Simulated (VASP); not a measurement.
# Ba2MnMoO6 (Fm-3m) in VASP: single point with r2SCAN

Aim: the single point of Ba2MnMoO6 with r2SCAN.

All numbers are computed with VASP 6.6.1; they aren't measurements. Logs are shortened: lines on timing, memory, paths and dates and some standing lists are left out, and cuts for length are marked.

## Step 1: The cell of the first run

Symmetry: Fm-3m, No. 225, cubic system. The conventional cell has a = 8.217 Å, b = 8.217 Å, c = 8.217 Å, α = 90.00°, β = 90.00°, γ = 90.00°. Within 3.8 Å of Ba (site symmetry -43m) lie 12 O at 2.91 Å and 4 Mo at 3.56 Å and 4 Mn at 3.56 Å. Within 2.5 Å of Mo (site symmetry m-3m) lie 6 O at 1.90 Å. Within 2.5 Å of O (site symmetry 4mm) lie 1 Mo at 1.90 Å and 1 Mn at 2.20 Å. Mn (site symmetry m-3m) has 6 O at 2.20 Å within 2.9 Å.

## Step 2: Single point, r2SCAN

Contents of POSCAR:

```
Ba2MnMoO6
1.0
    0.0000000000      4.1082525800      4.1082525800
    4.1082525800      0.0000000000      4.1082525800
    4.1082525800      4.1082525800      0.0000000000
Ba Mo O Mn
2 1 6 1
Direct
    0.2500000000      0.2500000000      0.2500000000
    0.7500000000      0.7500000000      0.7500000000
    0.0000000000      0.0000000000      0.0000000000
    0.7682000000      0.2318000000      0.2318000000
    0.2318000000      0.7682000000      0.2318000000
    0.2318000000      0.7682000000      0.7682000000
    0.7682000000      0.2318000000      0.7682000000
    0.2318000000      0.2318000000      0.7682000000
    0.7682000000      0.7682000000      0.2318000000
    0.5000000000      0.5000000000      0.5000000000
```

Contents of INCAR.step1:

```
  PREC = Accurate
  ENCUT = 770
  ISMEAR = -1
  SIGMA = 0.0275
  LREAL = F
  LASPH = T
  NELM = 120
  NBANDS = 54
  GGA = PE
  ALGO = Normal
  EDIFF = 1E-5
  LWAVE = T
  LCHARG = F
  GGA_COMPAT = F
```

Contents of INCAR.step2:

```
  PREC = Accurate
  ENCUT = 770
  EDIFF = 1E-6
  ISMEAR = -1
  SIGMA = 0.0275
  LREAL = F
  LASPH = T
  NELM = 120
  ALGO = Normal
  ISIF = 2
  LWAVE = F
  LCHARG = F
  METAGGA = R2SCAN
  LMIXTAU = T
  NBANDS = 54
  ISTART = 1
  GGA_COMPAT = F
```

Contents of KPOINTS:

```
regular mesh
0
Gamma
  7 7 7
```

Potentials or basis: VASP PAW PBE potentials, release 64 (Ba_sv, Mo_sv, O, Mn_sv).

Run with:

```
$ cat potpaw_PBE.64/Ba_sv/POTCAR potpaw_PBE.64/Mo_sv/POTCAR potpaw_PBE.64/O/POTCAR potpaw_PBE.64/Mn_sv/POTCAR > POTCAR
$ cp INCAR.step1 INCAR
$ mpirun -np 1 vasp_std > vasp.out
$ cp INCAR.step2 INCAR
$ mpirun -np 1 vasp_std > vasp.out
```

OUTCAR:

```text
PREC = Accurate
   ENCUT = 770
   EDIFF = 1E-6
   ISMEAR = -1
   LREAL = F
   LASPH = T
   NELM = 120
   ISIF = 2
   METAGGA = R2SCAN
   ISTART = 1

 ion  position               nearest neighbor table
   1  0.250  0.250  0.250-   4 2.91   7 2.91   9 2.91   5 2.91   6 2.91   9 2.91   6 2.91   7 2.91
                             8 2.91   4 2.91   5 2.91   8 2.91   3 3.56   3 3.56   3 3.56   3 3.56
   2  0.750  0.750  0.750-   6 2.91   7 2.91   9 2.91   4 2.91   5 2.91   9 2.91   4 2.91   7 2.91
                             8 2.91   5 2.91   6 2.91   8 2.91   3 3.56  10 3.56  10 3.56   3 3.56
   3  0.000  0.000  0.000-   4 1.90   5 1.90   6 1.90   7 1.90   8 1.90   9 1.90   2 3.56   2 3.56
                             1 3.56   2 3.56   2 3.56   1 3.56   1 3.56   1 3.56
   4  0.768  0.232  0.232-   3 1.90  10 2.20   1 2.91   2 2.91   2 2.91   1 2.91
   5  0.232  0.768  0.232-   3 1.90  10 2.20   1 2.91   2 2.91   2 2.91   1 2.91
   6  0.232  0.768  0.768-   3 1.90  10 2.20   2 2.91   2 2.91   1 2.91   1 2.91
   7  0.768  0.232  0.768-   3 1.90  10 2.20   2 2.91   2 2.91   1 2.91   1 2.91
   8  0.232  0.232  0.768-   3 1.90  10 2.20   1 2.91   2 2.91   2 2.91   1 2.91
   9  0.768  0.768  0.232-   3 1.90  10 2.20   2 2.91   2 2.91   1 2.91   1 2.91
  10  0.500  0.500  0.500-   4 2.20   5 2.20   6 2.20   7 2.20   8 2.20   9 2.20   1 3.56   1 3.56
                             1 3.56   2 3.56   1 3.56   2 3.56   2 3.56   2 3.56

  LATTYP: Found a face centered cubic cell.
 ALAT       =     8.2165051600

  Lattice vectors:

 A1 = (   0.0000000000,   4.1082525800,   4.1082525800)
 A2 = (   4.1082525800,   0.0000000000,   4.1082525800)
 A3 = (   4.1082525800,   4.1082525800,   0.0000000000)

Analysis of symmetry for initial positions (statically):
=====================================================================
 Subroutine PRICEL returns:
 Original cell was already a primitive cell.

 Routine SETGRP: Setting up the symmetry group for a
 face centered cubic supercell.

 Subroutine GETGRP returns: Found 48 space group operations
 (whereof 48 operations were pure point group operations)
 out of a pool of 48 trial point group operations.

The static configuration has the point symmetry O_h .

Analysis of symmetry for dynamics (positions and initial velocities):
=====================================================================
 Subroutine PRICEL returns:
 Original cell was already a primitive cell.

 Routine SETGRP: Setting up the symmetry group for a
 face centered cubic supercell.

 Subroutine GETGRP returns: Found 48 space group operations
 (whereof 48 operations were pure point group operations)
 out of a pool of 48 trial point group operations.

The dynamic configuration has the point symmetry O_h .

 Subroutine INISYM returns: Found 48 space group operations
 (whereof 48 operations are pure point group operations),
 and found     1 'primitive' translations

----------------------------------------------------------------------------------------

                                     Primitive cell

  volume of cell :     138.6760

  direct lattice vectors                    reciprocal lattice vectors
     0.000000000  4.108252580  4.108252580    -0.121706246  0.121706246  0.121706246
     4.108252580  0.000000000  4.108252580     0.121706246 -0.121706246  0.121706246
     4.108252580  4.108252580  0.000000000     0.121706246  0.121706246 -0.121706246

  length of vectors
     5.809946516  5.809946516  5.809946516     0.210801402  0.210801402  0.210801402

  position of ions in fractional coordinates (direct lattice)
     0.250000000  0.250000000  0.250000000
     0.750000000  0.750000000  0.750000000
     0.000000000  0.000000000  0.000000000
     0.768200000  0.231800000  0.231800000
     0.231800000  0.768200000  0.231800000
     0.231800000  0.768200000  0.768200000
     0.768200000  0.231800000  0.768200000
     0.231800000  0.231800000  0.768200000
     0.768200000  0.768200000  0.231800000
     0.500000000  0.500000000  0.500000000

  ion indices of the primitive-cell ions
   primitive index   ion index
                 1           1
                 2           2
                 3           3
                 4           4
                 5           5
                 6           6
                 7           7
                 8           8
                 9           9
                10          10

----------------------------------------------------------------------------------------

 KPOINTS: regular mesh

Automatic generation of k-mesh.
 Grid dimensions read from file:
 generate k-points for:    7    7    7

 Generating k-lattice:

  Cartesian coordinates                     Fractional coordinates (reciprocal lattice)
    -0.017386607  0.017386607  0.017386607     0.142857143  0.000000000  0.000000000
     0.017386607 -0.017386607  0.017386607     0.000000000  0.142857143  0.000000000
     0.017386607  0.017386607 -0.017386607     0.000000000  0.000000000  0.142857143

  Length of vectors
     0.030114486  0.030114486  0.030114486

  Shift w.r.t. Gamma in fractional coordinates (k-lattice)
     0.000000000  0.000000000  0.000000000

 Subroutine IBZKPT returns following result:
 ===========================================

 Found     20 irreducible k-points:

 Following reciprocal coordinates:
            Coordinates               Weight
  0.000000  0.000000  0.000000      1.000000
  0.142857  0.000000  0.000000      8.000000
  0.285714  0.000000  0.000000      8.000000
  0.428571  0.000000  0.000000      8.000000
  0.142857  0.142857  0.000000      6.000000
  0.285714  0.142857  0.000000     24.000000
[... 12 lines left out ...]
 -0.428571  0.428571  0.142857     24.000000
 -0.285714  0.428571  0.142857     24.000000
   k-points           NKPTS =     20   k-points in BZ     NKDIM =     20   number of bands    NBANDS=     54
   number of dos      NEDOS =    301   number of ions     NIONS =     10
   total plane-waves  NPLWV = 157464
   dimension x,y,z NGX =    54 NGY =   54 NGZ =   54
   dimension x,y,z NGXF=   108 NGYF=  108 NGZF=  108
   ions per type =               2   1   6   1
   NGX,Y,Z   is equivalent  to a cutoff of  15.45, 15.45, 15.45 a.u.
   NGXF,Y,Z  is equivalent  to a cutoff of  30.90, 30.90, 30.90 a.u.
 SYSTEM =  unknown system
   PREC   = accura    normal or accurate (medium, high low for compatibility)
   ISTART =      1    job   : 0-new  1-cont  2-samecut
   ICHARG =      0    charge: 1-file 2-atom 10-const
   ISPIN  =      1    spin polarized calculation?
   LNONCOLLINEAR =      F non collinear calculations
   LSORBIT =      F    spin-orbit coupling
   LASPH  =      T    aspherical Exc in radial PAW
   ENCUT  =  770.0 eV  56.59 Ry    7.52 a.u.  13.15 13.15 13.15*2*pi/ulx,y,z
   NELM   =    120;   NELMIN=  2; NELMDL=  0     # of ELM steps
   EDIFF  = 0.1E-05   stopping-criterion for ELM
   LREAL  =      F    real-space projection
   EDIFFG = 0.1E-04   stopping-criterion for IOM
   NSW    =      0    number of steps for IOM
   IBRION =     -1    ionic relax: 0-MD 1-quasi-New 2-CG
   NFREE  =      0    steps in history (QN), initial steepest desc. (CG)
   ISIF   =      2    stress and relaxation
   ISYM   =      2    0-nonsym 1-usesym 2-fastsym
   POTIM  = 0.5000    time-step for ionic-motion
   TEBEG  =    0.0;   TEEND  =   0.0 temperature during run
   PSTRESS=    0.0 pullay stress
   NELECT =      85.0000    total number of electrons
   NUPDOWN=      -1.0000    fix difference up-down
   EMIN   =  10.00;   EMAX   =-10.00  energy-range for DOS
   EFERMI =   0.00;   METHOD = LEGACY
   ISMEAR =    -1;   SIGMA  =   0.03  broadening in eV -4-tet -1-fermi 0-gaus
   EFERMI_NEDOS =   21; number of points for ismear=-14 and -15
   IALGO  =     38    algorithm
   IMIX   =      4    mixing-type and parameters
     AMIX     =   0.40;   BMIX     =  1.00
     AMIX_MAG =   1.60;   BMIX_MAG =  1.00
  volume/ion in A,a.u.               =      13.87        93.58
  Fermi-wavevector in a.u.,A,eV,Ry     =   1.390638  2.627924 26.311943  1.933873
  Thomas-Fermi vector in A             =   2.514554
   LORBIT       =      0    0 simple, 1 ext, 2 COOP (PROOUT), +10 PAW based schemes
   METAGGA = R2SCAN    functional components
   LHFCALC =     F    Hartree Fock is set to
   AEXX    =    0.0000 exact exchange contribution
   IVDW    =     0    specifies the selected vdW correction
   LEPSILON=     F    determine dielectric tensor
   LRPA    =     F    only Hartree local field effects (RPA)
 non-spin polarized calculation
  energy-cutoff  :      770.00
  volume of cell :      138.68
 maximum number of plane-waves:      6746
 NGX is ok and might be reduce to    54
   NGX = 27   NGY = 27   NGZ = 27

 number of electron      85.0000015 magnetization

 Free energy of the ion-electron system (eV)
  ---------------------------------------------------
  ext. energy  EPLUGINS =         0.00000000
  ---------------------------------------------------
  free energy    TOTEN  =      -153.32583742 eV

  energy without entropy =     -153.29923179  energy(sigma->0) =     -153.31253460

 E-fermi :   5.1231     XC(G=0): -11.6017

 val. band max:        5.1220193812   @ k =   0.4286   0.2857   0.0000
 cond. band min:       5.1241240499   @ k =  -0.4286   0.4286   0.1429
 fundamental gap:      0.0021046687
 Fermi energy:         5.1231020229

 k-point     1 :       0.0000    0.0000    0.0000
  band No.  band energies     occupation
      1     -76.8171      2.00000
      2     -59.9710      2.00000
      3     -44.3404      2.00000
      4     -44.3403      2.00000
      5     -44.3403      2.00000
      6     -33.3995      2.00000
[... 46 lines left out ...]
     53      10.2574      0.00000
     54      10.2679      0.00000

 k-point     2 :       0.1429    0.0000    0.0000
  band No.  band energies     occupation
      1     -76.8171      2.00000
      2     -59.9710      2.00000
      3     -44.3404      2.00000
      4     -44.3403      2.00000
      5     -44.3403      2.00000
      6     -33.3996      2.00000
[... 46 lines left out ...]
     53      10.4630      0.00000
     54      10.5750      0.00000

 k-point     3 :       0.2857    0.0000    0.0000
  band No.  band energies     occupation
      1     -76.8171      2.00000
      2     -59.9710      2.00000
      3     -44.3404      2.00000
      4     -44.3403      2.00000
      5     -44.3403      2.00000
      6     -33.3998      2.00000
[... 46 lines left out ...]
     53      10.9090      0.00000
     54      11.1399      0.00000
[... 856 lines left out ...]
 k-point    19 :      -0.4286    0.4286    0.1429
  band No.  band energies     occupation
      1     -76.8171      2.00000
      2     -59.9710      2.00000
      3     -44.3404      2.00000
      4     -44.3403      2.00000
      5     -44.3403      2.00000
      6     -33.3999      2.00000
[... 46 lines left out ...]
     53      11.6393      0.00000
     54      11.9076      0.00000

 k-point    20 :      -0.2857    0.4286    0.1429
  band No.  band energies     occupation
      1     -76.8171      2.00000
      2     -59.9710      2.00000
      3     -44.3404      2.00000
      4     -44.3403      2.00000
      5     -44.3403      2.00000
      6     -33.3998      2.00000
[... 46 lines left out ...]
     53      11.6357      0.00000
     54      12.0393      0.00000

------------------------ aborting loop because EDIFF is reached ----------------------------------------

  FORCE on cell =-STRESS in cart. coord.  units (eV):
  Direction    XX          YY          ZZ          XY          YZ          ZX
  --------------------------------------------------------------------------------------
  -------------------------------------------------------------------------------------
  Total       -4.3322104     -4.3322104     -4.3322104      0.0000000      0.0000000     -0.0000000
  in kB      -50.0516865    -50.0516865    -50.0516865      0.0000000      0.0000000     -0.0000000
  external PRESSURE =     -50.0516865 kB  Pullay stress =       0.0000000 kB

 VOLUME and BASIS-vectors are now :
 -----------------------------------------------------------------------------
  energy-cutoff  :      770.00
  volume of cell :      138.68
      direct lattice vectors                 reciprocal lattice vectors
     0.000000000  4.108252580  4.108252580    -0.121706246  0.121706246  0.121706246
     4.108252580  0.000000000  4.108252580     0.121706246 -0.121706246  0.121706246
     4.108252580  4.108252580  0.000000000     0.121706246  0.121706246 -0.121706246

 POSITION                                       TOTAL-FORCE (eV/Angst)
 -----------------------------------------------------------------------------------
      2.05413      2.05413      2.05413         0.000000      0.000000     -0.000000
      6.16238      6.16238      6.16238         0.000000      0.000000     -0.000000
      0.00000      0.00000      0.00000         0.000000      0.000000     -0.000000
      1.90459      4.10825      4.10825         2.233188      0.000000     -0.000000
      4.10825      1.90459      4.10825         0.000000      2.233188     -0.000000
      6.31192      4.10825      4.10825        -2.233188      0.000000     -0.000000
      4.10825      6.31192      4.10825         0.000000     -2.233188     -0.000000
      4.10825      4.10825      1.90459         0.000000      0.000000      2.233188
      4.10825      4.10825      6.31192         0.000000      0.000000     -2.233188
      4.10825      4.10825      4.10825         0.000000      0.000000     -0.000000
 -----------------------------------------------------------------------------------
    total drift:                                0.000000      0.000000     -0.000000

  FREE ENERGIE OF THE ION-ELECTRON SYSTEM (eV)
  ---------------------------------------------------
  free  energy   TOTEN  =      -153.3258374185 eV

  energy  without entropy=     -153.2992317867  energy(sigma->0) =     -153.31253460
```

It took 20 min on 1 thread of Intel Xeon Platinum 8559C (Emerald Rapids), shared host; peak memory 0.62 GiB.

Results:

```yaml
Free_energy: -153.3258 eV
Pressure: -5.0 GPa
Largest_force: 2.233 eV/Å
Band_gap_on_the_k_mesh: zero (an odd number of electrons rules out a gap without spin polarisation)
```

Forces in eV/Å, atoms in the order of the input:
```
Ba   0.000  0.000  0.000
Ba   0.000  0.000  0.000
Mo   0.000  0.000  0.000
O    2.233  0.000  0.000
O    0.000  2.233  0.000
O   -2.233  0.000  0.000
O    0.000 -2.233  0.000
O    0.000  0.000  2.233
O    0.000  0.000 -2.233
Mn   0.000  0.000  0.000
```

Caveat: the cell stands under tension; the PAW data sets were made with another functional, which shifts forces and pressure a little; spin-orbit coupling is left out, which moves the levels of the heavy elements; an odd number of electrons without spin polarisation forces a metal; a magnetic or distorted state may lie lower; the run has no spin polarisation; semilocal functionals often make such compounds metallic where correlation or magnetic order opens a gap, which also shifts bond lengths.
